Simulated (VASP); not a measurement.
# Sn4Te3Se (C2/m) in VASP: single point with PBEsol+D3(BJ)

Aim: the single point of Sn4Te3Se with PBEsol+D3(BJ).

Everything below comes from runs of VASP 6.6.1. Logs are shortened: lines on timing, memory, paths and dates and some standing lists are left out, and cuts for length are marked.

## 1. The cell of the first run

The structure is monoclinic, space group C2/m (No. 12). The conventional cell has a = 14.737 Å, b = 4.443 Å, c = 7.696 Å, α = 90.00°, β = 100.02°, γ = 90.00°. Sn (site symmetry m) has 1 Se at 3.14 Å and 5 Te at 3.14 Å within 4.1 Å. Sn (site symmetry m) has 2 Se at 3.14 Å and 4 Te at 3.14 Å within 4.1 Å. Se (site symmetry 2/m) has 6 Sn at 3.14 Å within 4.1 Å. Within 4.1 Å of Te (site symmetry m) lie 6 Sn at 3.14 Å. Within 4.1 Å of Te (site symmetry 2/m) lie 6 Sn at 3.14 Å.

## 2. Single point, PBEsol+D3(BJ)

INCAR reads:

```
SYSTEM = Sn4Te3Se
ALGO = Normal ; EDIFF = 1E-6
ENCUT = 500 ; GGA = PS
GGA_COMPAT = .FALSE. ; ISIF = 2
ISMEAR = 0 ; IVDW = 12
LASPH = .TRUE. ; LCHARG = .FALSE.
LREAL = .FALSE. ; LWAVE = .FALSE.
NBANDS = 50 ; NELM = 120
PREC = Accurate ; SIGMA = 0.1
```

KPOINTS reads:

```
k-points
0
G
  4 4 4
  0 0 0
```

POSCAR reads:

```
Sn4Te3Se
1.0
    0.0000000000     -3.1418598000     -3.1418598000
    3.1418598000      6.2837196000     -3.1418598000
    6.2837196000     -3.1418598000      3.1418598000
Sn Se Te
4 1 3
Direct
    0.7500000000      0.5000000000      0.2500000000
    0.5000000000      0.0000000000      0.5000000000
    0.2500000000      0.5000000000      0.7500000000
    0.0000000000      0.0000000000      0.0000000000
    0.8750000000      0.7500000000      0.6250000000
    0.6250000000      0.2500000000      0.8750000000
    0.3750000000      0.7500000000      0.1250000000
    0.1250000000      0.2500000000      0.3750000000
```

Potentials or basis: VASP PAW PBE potentials, release 64 (Sn_d, Se, Te).

Started as:

```console
cat potpaw_PBE.64/Sn_d/POTCAR potpaw_PBE.64/Se/POTCAR potpaw_PBE.64/Te/POTCAR > POTCAR
mpirun -np 1 vasp_std > vasp.out
```

OUTCAR:

```text
SYSTEM = Sn4Te3Se
   EDIFF = 1E-6
   ENCUT = 500
   GGA = PS
   ISIF = 2
   ISMEAR = 0
   IVDW = 12
   LASPH = .TRUE.
   LREAL = .FALSE.
   NELM = 120
   PREC = Accurate
 IVDW          = 12

 ion  position               nearest neighbor table
   1  0.750  0.500  0.250-   7 3.14   8 3.14   6 3.14   7 3.14   5 3.14   8 3.14
   2  0.500  0.000  0.500-   5 3.14   8 3.14   6 3.14   7 3.14   8 3.14   5 3.14
   3  0.250  0.500  0.750-   5 3.14   6 3.14   5 3.14   7 3.14   8 3.14   6 3.14
   4  0.000  0.000  0.000-   6 3.14   7 3.14   6 3.14   5 3.14   8 3.14   7 3.14
   5  0.875  0.750  0.625-   2 3.14   3 3.14   2 3.14   1 3.14   4 3.14   3 3.14
   6  0.625  0.250  0.875-   3 3.14   4 3.14   2 3.14   3 3.14   1 3.14   4 3.14
   7  0.375  0.750  0.125-   1 3.14   4 3.14   2 3.14   3 3.14   4 3.14   1 3.14
   8  0.125  0.250  0.375-   1 3.14   2 3.14   1 3.14   3 3.14   4 3.14   2 3.14

  LATTYP: Found a base centered monoclinic cell.
 ALAT       =    14.7366287211
 B/A-ratio  =     0.3015113446
 C/A-ratio  =     0.5222329679
 COS(beta)  =    -0.1740776560

  Lattice vectors:

 A1 = (   3.1418598000,   3.1418598000,  -6.2837196000)
 A2 = (   3.1418598000,   6.2837196000,  -3.1418598000)
 A3 = (   6.2837196000,  -3.1418598000,   3.1418598000)

Analysis of symmetry for initial positions (statically):
=====================================================================
 Subroutine PRICEL returns:
 Original cell was already a primitive cell.

 Routine SETGRP: Setting up the symmetry group for a
 base centered monoclinic supercell.

 Subroutine GETGRP returns: Found  4 space group operations
 (whereof  2 operations were pure point group operations)
 out of a pool of  4 trial point group operations.

The static configuration has the point symmetry C_1h.
 The point group associated with its full space group is C_2h.

Analysis of symmetry for dynamics (positions and initial velocities):
=====================================================================
 Subroutine PRICEL returns:
 Original cell was already a primitive cell.

 Routine SETGRP: Setting up the symmetry group for a
 base centered monoclinic supercell.

 Subroutine GETGRP returns: Found  4 space group operations
 (whereof  2 operations were pure point group operations)
 out of a pool of  4 trial point group operations.

The dynamic configuration has the point symmetry C_1h.
 The point group associated with its full space group is C_2h.

 Subroutine INISYM returns: Found  4 space group operations
 (whereof  2 operations are pure point group operations),
 and found     1 'primitive' translations

[... 113 lines left out ...]
   POTIM  = 0.5000    time-step for ionic-motion
   TEBEG  =    0.0;   TEEND  =   0.0 temperature during run
   PSTRESS=    0.0 pullay stress
   NELECT =      80.0000    total number of electrons
   NUPDOWN=      -1.0000    fix difference up-down
   EMIN   =  10.00;   EMAX   =-10.00  energy-range for DOS
   EFERMI =   0.00;   METHOD = LEGACY
   ISMEAR =     0;   SIGMA  =   0.10  broadening in eV -4-tet -1-fermi 0-gaus
   EFERMI_NEDOS =   21; number of points for ismear=-14 and -15
   IALGO  =     38    algorithm
   IMIX   =      4    mixing-type and parameters
     AMIX     =   0.40;   BMIX     =  1.00
     AMIX_MAG =   1.60;   BMIX_MAG =  1.00
  volume/ion in A,a.u.               =      31.01       209.29
  Fermi-wavevector in a.u.,A,eV,Ry     =   1.122591  2.121388 17.146190  1.260209
  Thomas-Fermi vector in A             =   2.259251
   LORBIT       =      0    0 simple, 1 ext, 2 COOP (PROOUT), +10 PAW based schemes
   GGA     = PS    functional components
   LHFCALC =     F    Hartree Fock is set to
   AEXX    =    0.0000 exact exchange contribution
   IVDW    =    12    specifies the selected vdW correction
   LEPSILON=     F    determine dielectric tensor
   LRPA    =     F    only Hartree local field effects (RPA)
 non-spin polarized calculation
 Gauss-broadening in eV      SIGMA  =   0.10
  energy-cutoff  :      500.00
  volume of cell :      248.11
 maximum number of plane-waves:      6340
   NGX = 17   NGY = 29   NGZ = 29

 number of electron      80.0000009 magnetization

 Free energy of the ion-electron system (eV)
  ---------------------------------------------------
  ext. energy  EPLUGINS =         0.00000000
  ---------------------------------------------------
  free energy    TOTEN  =       -33.78742866 eV

  energy without entropy =      -33.78396021  energy(sigma->0) =      -33.78569444

 E-fermi :   6.2510     XC(G=0):  -9.5750

 val. band max:        6.1895853504   @ k =   0.0000   0.5000  -0.0000
 cond. band min:       6.3306959845   @ k =   0.5000  -0.0000   0.5000
 fundamental gap:      0.1411106341
 Fermi energy:         6.2509569758

 k-point     1 :       0.0000    0.0000    0.0000
  band No.  band energies     occupation
      1     -15.5360      2.00000
      2     -15.5348      2.00000
      3     -15.5345      2.00000
      4     -15.5315      2.00000
      5     -15.5268      2.00000
      6     -15.5229      2.00000
[... 1261 lines left out ...]
     49       9.6153      0.00000
     50       9.6424      0.00000

------------------------ aborting loop because EDIFF is reached ----------------------------------------

 Edisp (eV)   -2.91924

 E8    (eV) :    -2.0056

  FORCE on cell =-STRESS in cart. coord.  units (eV):
  Direction    XX          YY          ZZ          XY          YZ          ZX
  --------------------------------------------------------------------------------------
  -------------------------------------------------------------------------------------
  Total      -5.42595    -5.44138    -5.44138     0.02850     0.04946    -0.02850
  in kB     -35.03776   -35.13737   -35.13737     0.18405     0.31941    -0.18405
  external pressure =      -35.10 kB  Pullay stress =        0.00 kB

 VOLUME and BASIS-vectors are now :
 -----------------------------------------------------------------------------
  energy-cutoff  :      500.00
  volume of cell :      248.11
      direct lattice vectors                 reciprocal lattice vectors
     0.000000000 -3.141859800 -3.141859800     0.039785353 -0.119356058 -0.198926763
     3.141859800  6.283719600 -3.141859800     0.079570705  0.079570705 -0.079570705
     6.283719600 -3.141859800  3.141859800     0.119356058 -0.039785353  0.039785353

 POSITION                                       TOTAL-FORCE (eV/Angst)
 -----------------------------------------------------------------------------------
      3.14186      0.00000     -3.14186         0.355818      0.028043     -0.028043
      3.14186     -3.14186      0.00000        -0.040770     -0.368534      0.368534
      6.28372      0.00000      0.00000         0.040770      0.368534     -0.368534
      0.00000      0.00000      0.00000        -0.355818     -0.028043      0.028043
      6.28372     -0.00000     -3.14186        -0.000000     -0.000000      0.000000
      6.28372     -3.14186      0.00000         0.074749      0.041704     -0.041704
      3.14186      3.14186     -3.14186         0.000000     -0.000000      0.000000
      3.14186      0.00000      0.00000        -0.074749     -0.041704      0.041704
 -----------------------------------------------------------------------------------
    total drift:                                0.000000      0.000000     -0.000000

  FREE ENERGIE OF THE ION-ELECTRON SYSTEM (eV)
  ---------------------------------------------------
  free  energy   TOTEN  =       -36.7066694955 eV

  energy  without entropy=      -36.7032010416  energy(sigma->0) =      -36.70493527
```

OSZICAR:

```text
N       E                     dE             d eps       ncg     rms          rms(c)
DAV:   1     0.792080288462E+03    0.79208E+03   -0.34967E+04  2526   0.187E+03
DAV:   2     0.965324333087E+02   -0.69555E+03   -0.67489E+03  2408   0.529E+02
DAV:   3    -0.258311055811E+02   -0.12236E+03   -0.11658E+03  2844   0.187E+02
DAV:   4    -0.338822810735E+02   -0.80512E+01   -0.78641E+01  2812   0.478E+01
DAV:   5    -0.342071043463E+02   -0.32482E+00   -0.32394E+00  3444   0.102E+01    0.862E+00
DAV:   6    -0.337846480113E+02    0.42246E+00   -0.70973E-01  3144   0.482E+00    0.584E+00
DAV:   7    -0.337949238317E+02   -0.10276E-01   -0.44387E-01  2836   0.226E+00    0.166E+00
DAV:   8    -0.337871310541E+02    0.77928E-02   -0.43611E-02  2884   0.127E+00    0.320E-01
DAV:   9    -0.337872709408E+02   -0.13989E-03   -0.77565E-03  2824   0.394E-01    0.163E-01
DAV:  10    -0.337873999028E+02   -0.12896E-03   -0.10195E-03  3452   0.117E-01    0.657E-02
DAV:  11    -0.337874269872E+02   -0.27084E-04   -0.12653E-04  2758   0.585E-02    0.263E-02
DAV:  12    -0.337874299689E+02   -0.29816E-05   -0.24412E-05  2400   0.259E-02    0.139E-02
DAV:  13    -0.337874288471E+02    0.11217E-05   -0.49784E-06  2502   0.151E-02    0.305E-03
DAV:  14    -0.337874286641E+02    0.18302E-06   -0.11800E-06  1646   0.514E-03
   1 F= -.36706669E+02 E0= -.36704935E+02  d E =-.346845E-02
```

Wall time 4 min (1 thread of Oxide Virtual Turin-like, shared host); peak memory 0.43 GiB.

Results:

| Property | Result |
| --- | --- |
| Free energy | -36.7067 eV |
| Pressure | -3.5 GPa |
| Largest force | 0.523 eV/Å |
| Band gap on the k mesh | 0.14 eV (least direct gap 0.16 eV) |
| Dispersion energy per atom | -0.365 eV |

Forces in eV/Å, atoms in the order of the input:
```
Sn   0.356  0.028 -0.028
Sn  -0.041 -0.369  0.369
Sn   0.041  0.369 -0.369
Sn  -0.356 -0.028  0.028
Se   0.000  0.000  0.000
Te   0.075  0.042 -0.042
Te   0.000  0.000  0.000
Te  -0.075 -0.042  0.042
```

Levels at points of the mesh, in eV from the valence-band top:
```csv
k point,band 36,band 37,band 38,band 39,band 40,band 41,band 42,band 43,band 44,band 45
"(0.00, 0.00, 0.00)",-2.06,-2.06,-1.75,-1.75,-0.03,0.15,0.57,0.59,2.46,2.57
"(0.50, 0.00, 0.00)",-2.82,-1.57,-1.48,-1.23,-1.07,0.98,1.02,1.58,1.73,2.30
"(0.00, 0.50, 0.00)",-1.76,-1.74,-1.00,-0.97,0.00,0.16,0.56,0.57,1.63,1.64
"(0.00, 0.00, 0.50)",-2.38,-1.79,-1.72,-0.90,-0.70,0.88,0.95,1.66,1.87,2.01
"(0.50, 0.00, 0.50)",-2.37,-2.33,-1.76,-1.75,-0.04,0.14,0.57,0.59,2.37,2.45
"(0.00, 0.50, 0.50)",-2.64,-1.65,-1.55,-0.39,-0.22,0.51,0.62,0.81,1.01,2.54
```

Caveat: the cell stands under tension; semilocal functionals underestimate gaps, and a narrow one can read as zero; the PAW data sets were made with another functional, which shifts forces and pressure a little; spin-orbit coupling is left out, which moves the levels of the heavy elements.
